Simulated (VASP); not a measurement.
Method: r2SCAN meta-GGA, VASP's PBE PAW potentials (set 64) (plane waves; VASP 6.6.1).

The input files of a VASP run:

### INCAR
```
# general
SYSTEM =BaF2
PREC   =Accurate
ENCUT  =600   # plane-wave cut-off (eV)
LREAL  =.False.
LASPH  =.True.   # aspherical one-centre terms

# electronic loop
EDIFF  =1E-7   # SCF stop (eV)
NELM   =100
ALGO   =Normal   # blocked Davidson
LMAXMIX=4
LMIXTAU=.True.

# smearing
ISMEAR =0
SIGMA  =0.05   # width (eV)

# functional
METAGGA=R2SCAN

# ions
IBRION =2   # conjugate gradients
NSW    =40
ISIF   =3   # ions, shape and volume
EDIFFG =-0.01   # ionic stop
PSTRESS=50   # kbar

# output
LWAVE  =.False.
LCHARG =.False.
```

POSCAR:
```
BaF2
1.0
  0.0000000000   3.1128768920   3.1128768920
  3.1128768920   0.0000000000   3.1128768920
  3.1128768920   3.1128768920   0.0000000000
Ba F
1 2
Cart
  0.0000000000   0.0000000000   0.0000000000
  1.5564384460   1.5564384460   1.5564384460
  4.6693153380   4.6693153380   4.6693153380
```

KPOINTS:
```
Regular mesh
0
G
 6 6 6
0 0 0
```

POTCAR, in this order: Ba_sv F (PBE.64 set). Program: vasp_std.

Energy and stress use the plane-wave basis of the starting cell.

What does the run give for the energy per atom (σ→0), volume per atom?

```
Item                             Value
---------------------  ---------------
energy per atom (σ→0)  -15.003 eV/atom
volume per atom         18.75 Å^3/atom
```

**OSZICAR**
```
...
DAV:   7    -0.450095624911E+02   -0.23553E-02   -0.80592E-04   512   0.423E-01    0.177E-02
DAV:   8    -0.450097174922E+02   -0.15500E-03   -0.83539E-05   552   0.109E-01    0.598E-03
DAV:   9    -0.450097183883E+02   -0.89619E-06   -0.30762E-06   584   0.206E-02    0.411E-03
DAV:  10    -0.450097190199E+02   -0.63151E-06   -0.17403E-06   576   0.174E-02    0.126E-03
DAV:  11    -0.450097213947E+02   -0.23748E-05   -0.36705E-07   520   0.923E-03    0.578E-04
DAV:  12    -0.450097217137E+02   -0.31905E-06   -0.12139E-07   424   0.457E-03    0.183E-04
DAV:  13    -0.450097217255E+02   -0.11793E-07   -0.17820E-08   256   0.144E-03
   3 F= -.43254334E+02 E0= -.43254334E+02  d E =-.680269E-01
```

The compound is BaF2 in the fluorite structure. This run relaxes it under an external pressure of 5 GPa, so F and E0 in the last line of the OSZICAR include the pressure–volume term; the energy per atom in the table doesn't. At this pressure the cotunnite structure is the stable one, and fluorite is metastable. Symmetry was kept, so distortions that lower it aren't found.
